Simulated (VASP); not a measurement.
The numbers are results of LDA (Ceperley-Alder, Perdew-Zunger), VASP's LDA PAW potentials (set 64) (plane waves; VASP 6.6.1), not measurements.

The input files of a VASP run:

File KPOINTS:
```
Automatic mesh
0
Gamma
12 12 12
0 0 0
```

POSCAR:
```
ZrN
1.0
  0.0000000000   2.2900000000   2.2900000000
  2.2900000000   0.0000000000   2.2900000000
  2.2900000000   2.2900000000   0.0000000000
Zr N
1 1
Cart
  0.0000000000   0.0000000000   0.0000000000
  2.2900000000   2.2900000000   2.2900000000
```

**INCAR**
```
LWAVE = F
LCHARG = F
EDIFF = 1E-6
EDIFFG = -0.01
LASPH = T
IBRION = 2
LREAL = F   # projection in real space or not
SIGMA = 0.1
NELM = 100
NSW = 60   # most ionic steps
SYSTEM = ZrN
ENCUT = 520   # plane-wave cut-off (eV)
PREC = Accurate
ALGO = Normal
ISIF = 3
ISMEAR = 1
LMAXMIX = 4   # l cut-off of mixed one-centre charges
```

POTCAR, in this order: Zr_sv N (LDA.64 set). Program: vasp_std.

Output of the run:

File OSZICAR:
```
       N       E                     dE             d eps       ncg     rms          rms(c)
DAV:   1     0.130067196998E+03    0.13007E+03   -0.95492E+03  1728   0.141E+03
DAV:   2    -0.190757280181E+02   -0.14914E+03   -0.14113E+03  2068   0.368E+02
DAV:   3    -0.255637303896E+02   -0.64880E+01   -0.63263E+01  2376   0.732E+01
DAV:   4    -0.258312788474E+02   -0.26755E+00   -0.26611E+00  2324   0.134E+01
DAV:   5    -0.258370256995E+02   -0.57469E-02   -0.57460E-02  2352   0.174E+00    0.226E+01
DAV:   6    -0.225735314605E+02    0.32635E+01   -0.17933E+01  2040   0.334E+01    0.983E+00
DAV:   7    -0.224397783894E+02    0.13375E+00   -0.11382E+00  2232   0.865E+00    0.654E+00
DAV:   8    -0.224101936107E+02    0.29585E-01   -0.21179E-01  1992   0.401E+00    0.851E-01
DAV:   9    -0.224054076992E+02    0.47859E-02   -0.49991E-02  2196   0.148E+00    0.398E-01
DAV:  10    -0.224049587158E+02    0.44898E-03   -0.43068E-03  1952   0.722E-01    0.209E-01
DAV:  11    -0.224049289039E+02    0.29812E-04   -0.29611E-04  2000   0.202E-01    0.436E-02
DAV:  12    -0.224049255388E+02    0.33651E-05   -0.10299E-05  2416   0.321E-02    0.293E-03
DAV:  13    -0.224049255061E+02    0.32698E-07   -0.27171E-07  1180   0.671E-03
   1 F= -.22404926E+02 E0= -.22405175E+02  d E =-.224049E+02
       N       E                     dE             d eps       ncg     rms          rms(c)
DAV:   1    -0.233847622500E+02   -0.97984E+00   -0.36030E+01  1736   0.723E+01    0.151E+01
DAV:   2    -0.224558278695E+02    0.92893E+00   -0.17765E+00  1736   0.169E+01    0.432E+00
DAV:   3    -0.223016785860E+02    0.15415E+00   -0.12596E+00  2464   0.103E+01    0.222E+00
DAV:   4    -0.223184447017E+02   -0.16766E-01   -0.19830E-02  2052   0.171E+00    0.118E+00
DAV:   5    -0.223339997158E+02   -0.15555E-01   -0.14239E-02  2724   0.766E-01    0.434E-01
DAV:   6    -0.223378502614E+02   -0.38505E-02   -0.65357E-03  2776   0.564E-01    0.638E-02
DAV:   7    -0.223378575520E+02   -0.72906E-05   -0.54731E-05  1984   0.898E-02    0.303E-02
DAV:   8    -0.223378657601E+02   -0.82081E-05   -0.13016E-05  2144   0.494E-02    0.464E-03
DAV:   9    -0.223378655461E+02    0.21407E-06   -0.24789E-07  1016   0.606E-03
   2 F= -.22337866E+02 E0= -.22338089E+02  d E =0.670600E-01
       N       E                     dE             d eps       ncg     rms          rms(c)
DAV:   1    -0.228295099449E+02   -0.49164E+00   -0.15078E+01  1744   0.484E+01    0.907E+00
DAV:   2    -0.224990192745E+02    0.33049E+00   -0.10231E+00  1844   0.123E+01    0.302E+00
DAV:   3    -0.224147623193E+02    0.84257E-01   -0.48550E-01  2480   0.678E+00    0.128E+00
DAV:   4    -0.224202159849E+02   -0.54537E-02   -0.85159E-03  2040   0.115E+00    0.658E-01
DAV:   5    -0.224257450096E+02   -0.55290E-02   -0.36643E-03  2704   0.390E-01    0.317E-01
DAV:   6    -0.224280341338E+02   -0.22891E-02   -0.35214E-03  2796   0.393E-01    0.455E-02
DAV:   7    -0.224280403319E+02   -0.61981E-05   -0.23999E-05  1920   0.593E-02    0.213E-02
DAV:   8    -0.224280440264E+02   -0.36945E-05   -0.54647E-06  2088   0.319E-02    0.138E-03
DAV:   9    -0.224280440634E+02   -0.36986E-07   -0.10082E-07   972   0.419E-03
   3 F= -.22428044E+02 E0= -.22428284E+02  d E =-.231186E-01
       N       E                     dE             d eps       ncg     rms          rms(c)
DAV:   1    -0.224281000534E+02   -0.56027E-04   -0.16397E-03  1736   0.493E-01    0.943E-02
DAV:   2    -0.224280606052E+02    0.39448E-04   -0.99031E-05  1764   0.124E-01    0.285E-02
DAV:   3    -0.224280526914E+02    0.79138E-05   -0.51780E-05  2496   0.679E-02    0.134E-02
DAV:   4    -0.224280533439E+02   -0.65248E-06   -0.80227E-07  1092   0.118E-02
   4 F= -.22428053E+02 E0= -.22428293E+02  d E =-.231278E-01
```

**OUTCAR**
```
------------------------ aborting loop because EDIFF is reached ----------------------------------------
  FORCE on cell =-STRESS in cart. coord.  units (eV):
  Direction    XX          YY          ZZ          XY          YZ          ZX
  --------------------------------------------------------------------------------------
  Total       -0.0087889     -0.0087889     -0.0087889      0.0000000      0.0000000      0.0000000
  in kB       -0.6065531     -0.6065531     -0.6065531      0.0000000      0.0000000      0.0000000
  external PRESSURE =      -0.6065531 kB  Pullay stress =       0.0000000 kB
  volume of cell :       23.22
      direct lattice vectors                 reciprocal lattice vectors
     0.000000000  2.264207412  2.264207412    -0.220827826  0.220827826  0.220827826
     2.264207412  0.000000000  2.264207412     0.220827826 -0.220827826  0.220827826
     2.264207412  2.264207412  0.000000000     0.220827826  0.220827826 -0.220827826
  FREE ENERGIE OF THE ION-ELECTRON SYSTEM (eV)
  ---------------------------------------------------
  free  energy   TOTEN  =       -22.4280533439 eV

  energy  without entropy=      -22.4287713580  energy(sigma->0) =      -22.42829268

 reached required accuracy - stopping structural energy minimisation
```
(Selected blocks of OUTCAR.)

### CONTCAR
```
ZrN
   1.00000000000000
     0.0000000000000000    2.2642074123192706    2.2642074123192706
     2.2642074123192706    0.0000000000000000    2.2642074123192706
     2.2642074123192706    2.2642074123192706    0.0000000000000000
  Zr              N
     1     1
Direct
     0.0000000000000000    0.0000000000000000    0.0000000000000000
     0.5000000000000000    0.5000000000000000    0.5000000000000000
```

### OUTCAR
```
 val. band max:       12.1099727062   @ k =  -0.0833   0.0833   0.0000

 cond. band min:      12.2805361773   @ k =  -0.1667   0.2500   0.0833


 Fermi energy:        12.1608682783

 k-point     1 :       0.0000    0.0000    0.0000
  band No.  band energies     occupation
      1     -36.9504      2.00000
      2     -14.6749      2.00000
      3     -14.6749      2.00000
      4     -14.6749      2.00000
      5      -3.9638      2.00000
      6       9.5406      2.00000
      7       9.5406      2.00000
      8       9.5406      2.00000
      9      11.7739      2.00000
     10      11.7739      2.00000
     11      11.7739      2.00000
     12      13.8629     -0.00000

 k-point     2 :       0.0833    0.0000    0.0000
  band No.  band energies     occupation
      1     -36.9390      2.00000
      2     -14.7773      2.00000
      3     -14.6822      2.00000
      4     -14.6822      2.00000
      5      -3.8061      2.00000
      6       8.9498      2.00000
      7       9.1203      2.00000
      8       9.1203      2.00000
      9      11.9899      2.03624
     10      11.9942      2.04006
     11      11.9942      2.04006
     12      14.4021      0.00000

 k-point     3 :       0.1667    0.0000    0.0000
  band No.  band energies     occupation
      1     -36.9079      2.00000
      2     -15.0465      2.00000
      3     -14.7020      2.00000
      4     -14.7020      2.00000
      5      -3.3780      2.00000
      6       7.7577      2.00000
      7       8.2967      2.00000
      8       8.2967      2.00000
      9      12.3653     -0.01382
     10      12.5420     -0.00000
     11      12.5420     -0.00000
     12      15.6598      0.00000

 k-point     4 :       0.2500    0.0000    0.0000
  band No.  band energies     occupation
      1     -36.8650      2.00000
      2     -15.3920      2.00000
      3     -14.7287      2.00000
      4     -14.7287      2.00000
      5      -2.7895      2.00000
      6       6.5038      2.00000
...
```

Energy and stress use the plane-wave basis of the starting cell.

The compound is ZrN in the rock salt structure. This run relaxes it. Symmetry was kept, so distortions that lower it aren't found. The electron count is odd and the run is not spin-polarised, which forces a metal.
